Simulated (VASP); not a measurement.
All values below come from PBE GGA with D3 dispersion (Becke-Johnson damping), VASP's PBE PAW potentials (set 64) (plane waves; VASP 6.6.1). For the first row: Settings: 520 eV cut-off, 10×10×10 Γ-centred mesh, first-order Methfessel-Paxton smearing of 0.10 eV, potentials In_d As.

| system | energy (eV/atom) |
|---|---|
| InAs (zinc blende) | -4.1647 |
| In atom | -0.2495 |
| As atom | -1.7015 |

Atoms are spin-polarised in a large box without symmetry, with the spin fixed by Hund's rule, and may not be in the lowest state of each functional; no zero-point energy is added.

Task: What is the cohesive energy per atom of InAs?

Result: The references average (1×(-0.2495) + 1×(-1.7015))/2 = -0.9755 eV, so the cohesive energy is -0.9755 − (-4.1647) = 3.189 eV/atom.
